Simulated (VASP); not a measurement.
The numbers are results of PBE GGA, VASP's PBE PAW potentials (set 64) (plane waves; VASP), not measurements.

The input files of a VASP run:

POSCAR:
```
Mg2Si
1.0
  0.0000000000   3.0847498119   3.1801544453
  3.1801544453   0.0000000000   3.1801544453
  3.1801544453   3.0847498119   0.0000000000
Mg Si
2 1
Cartesian
  1.5900772226   1.5423749060   1.5900772226
  4.7702316680   4.6271247179   4.7702316680
  0.0000000000   3.0847498119   3.1801544453
```

File KPOINTS:
```
Automatic mesh
0
Gamma
8 8 8
0 0 0
```

INCAR:
```
SYSTEM  =  Mg2Si
PREC  =  Accurate; ENCUT  =  480; LREAL  =  .False.
LASPH  =  .True.
EDIFF  =  1E-7; NELM  =  100; ALGO  =  Normal
ISMEAR  =  0; SIGMA  =  0.05
GGA  =  PE
IBRION  =  2; NSW  =  30; ISIF  =  2
EDIFFG  =  -0.01
LWAVE  =  .False.; LCHARG  =  .False.
```

POTCAR, in this order: Mg Si (PBE.64 set). Program: vasp_std.

The resulting files:

**OUTCAR**
```
 ion  position               nearest neighbor table
   1  0.250  0.250  0.250-   3 2.73   3 2.73   3 2.73   3 2.73   2 3.08   2 3.08   2 3.18   2 3.18
                             2 3.18   2 3.18
   2  0.750  0.750  0.750-   3 2.73   3 2.73   3 2.73   3 2.73   1 3.08   1 3.08   1 3.18   1 3.18
                             1 3.18   1 3.18
   3  0.000  0.000  0.000-   1 2.73   2 2.73   2 2.73   2 2.73   2 2.73   1 2.73   1 2.73   1 2.73
  LATTYP: Found a body centered tetragonal cell.
 ALAT       =     4.4974175470
 C/A-ratio  =     1.3717871555
 Subroutine PRICEL returns:
 Original cell was already a primitive cell.
 Subroutine GETGRP returns: Found 16 space group operations
The static configuration has the point symmetry D_4h.
The dynamic configuration has the point symmetry D_4h.
 Subroutine INISYM returns: Found 16 space group operations
 Subroutine IBZKPT returns following result:
 Found     59 irreducible k-points:

 Following reciprocal coordinates:
            Coordinates               Weight
  0.000000  0.000000  0.000000      1.000000
  0.125000  0.000000  0.000000      8.000000
  0.250000  0.000000  0.000000      8.000000
  0.375000  0.000000  0.000000      8.000000
  0.500000  0.000000  0.000000      4.000000
  0.125000  0.125000  0.000000      4.000000
  0.250000  0.125000  0.000000     16.000000
  0.375000  0.125000  0.000000     16.000000
  0.500000  0.125000  0.000000     16.000000
 -0.375000  0.125000 -0.000000     16.000000
 -0.250000  0.125000 -0.000000     16.000000
 -0.125000  0.125000 -0.000000      8.000000
  0.250000  0.250000  0.000000      4.000000
  0.375000  0.250000  0.000000     16.000000
  0.500000  0.250000  0.000000     16.000000
 -0.375000  0.250000  0.000000     16.000000
 -0.250000  0.250000 -0.000000      8.000000
  0.375000  0.375000  0.000000      4.000000
  0.500000  0.375000  0.000000     16.000000
 -0.375000  0.375000 -0.000000      8.000000
...
```

OSZICAR:
```
       N       E                     dE             d eps       ncg     rms          rms(c)
DAV:   1     0.470066726509E+01    0.47007E+01   -0.27495E+03   944   0.690E+02
DAV:   2    -0.915673310359E+01   -0.13857E+02   -0.13501E+02  1296   0.650E+01
DAV:   3    -0.944683722174E+01   -0.29010E+00   -0.29010E+00  1208   0.105E+01
DAV:   4    -0.944822265815E+01   -0.13854E-02   -0.13854E-02  1552   0.887E-01
DAV:   5    -0.944822494644E+01   -0.22883E-05   -0.22883E-05  1216   0.234E-02    0.355E+00
DAV:   6    -0.896152406459E+01    0.48670E+00   -0.12053E+00  1000   0.461E+00    0.202E+00
DAV:   7    -0.889235423104E+01    0.69170E-01   -0.39784E-01  1248   0.284E+00    0.934E-01
DAV:   8    -0.889211309836E+01    0.24113E-03   -0.10751E-02  1104   0.760E-01    0.230E-01
DAV:   9    -0.889208856918E+01    0.24529E-04   -0.17929E-04  1504   0.941E-02    0.160E-01
DAV:  10    -0.889216156094E+01   -0.72992E-04   -0.21637E-04  1120   0.833E-02    0.691E-02
DAV:  11    -0.889215532340E+01    0.62375E-05   -0.10658E-05  1136   0.173E-02    0.344E-02
DAV:  12    -0.889215370987E+01    0.16135E-05   -0.98968E-06  1064   0.152E-02    0.317E-03
DAV:  13    -0.889215375896E+01   -0.49086E-07   -0.18411E-07  1248   0.333E-03
   1 F= -.88921538E+01 E0= -.88920987E+01  d E =-.889215E+01
```

**OUTCAR**
```
------------------------ aborting loop because EDIFF is reached ----------------------------------------
  FORCE on cell =-STRESS in cart. coord.  units (eV):
  Direction    XX          YY          ZZ          XY          YZ          ZX
  --------------------------------------------------------------------------------------
  Total        0.3080181      1.4372760      0.3080181     -0.0000000      0.0000000      0.0000000
  in kB        7.9093450     36.9066304      7.9093450     -0.0000000      0.0000000      0.0000000
  external PRESSURE =      17.5751068 kB  Pullay stress =       0.0000000 kB
  volume of cell :       62.39
      direct lattice vectors                 reciprocal lattice vectors
     0.000000000  3.084749812  3.180154445    -0.157225068  0.162087699  0.157225068
     3.180154445  0.000000000  3.180154445     0.157225068 -0.162087699  0.157225068
     3.180154445  3.084749812  0.000000000     0.157225068  0.162087699 -0.157225068
  FREE ENERGIE OF THE ION-ELECTRON SYSTEM (eV)
  ---------------------------------------------------
  free  energy   TOTEN  =        -8.8921537590 eV

  energy  without entropy=       -8.8920435679  energy(sigma->0) =       -8.89209866

 reached required accuracy - stopping structural energy minimisation
```
(Selected blocks of OUTCAR.)

OUTCAR:
```
 val. band max:        3.8454357568   @ k =   0.0000   0.0000   0.0000

 cond. band min:       3.8499657271   @ k =   0.5000   0.0000   0.5000


 Fermi energy:         3.8477017751

 k-point     1 :       0.0000    0.0000    0.0000
  band No.  band energies     occupation
      1      -5.4659      2.00000
      2       3.7166      1.99979
      3       3.7166      1.99979
      4       3.8454      1.05110
      5       5.7817      0.00000
      6       6.2662      0.00000
      7       6.4182      0.00000
      8       6.4182      0.00000

 k-point     2 :       0.1250    0.0000    0.0000
  band No.  band energies     occupation
      1      -5.3220      2.00000
      2       2.6046      2.00000
      3       3.5486      2.00000
      4       3.6585      2.00000
      5       5.8920      0.00000
      6       6.6008      0.00000
      7       6.6843      0.00000
      8       7.1646      0.00000

 k-point     3 :       0.2500    0.0000    0.0000
  band No.  band energies     occupation
      1      -4.9119      2.00000
      2       0.9399      2.00000
      3       3.2469      2.00000
      4       3.3988      2.00000
      5       5.4967      0.00000
      6       6.7535      0.00000
      7       6.8751      0.00000
      8       8.7006      0.00000

 k-point     4 :       0.3750    0.0000    0.0000
  band No.  band energies     occupation
      1      -4.3398      2.00000
      2      -0.4518      2.00000
      3       3.0246      2.00000
      4       3.2141      2.00000
      5       5.1921      0.00000
      6       6.3920      0.00000
      7       6.6182      0.00000
      8       8.9920      0.00000

 k-point     5 :       0.5000    0.0000    0.0000
  band No.  band energies     occupation
      1      -3.9935      2.00000
      2      -1.0785      2.00000
      3       2.9470      2.00000
      4       3.1513      2.00000
      5       5.0849      0.00000
      6       6.2291      0.00000
      7       6.4695      0.00000
...
```

The compound is Mg2Si in the antifluorite structure. This cell was strained or had an atom moved on purpose.
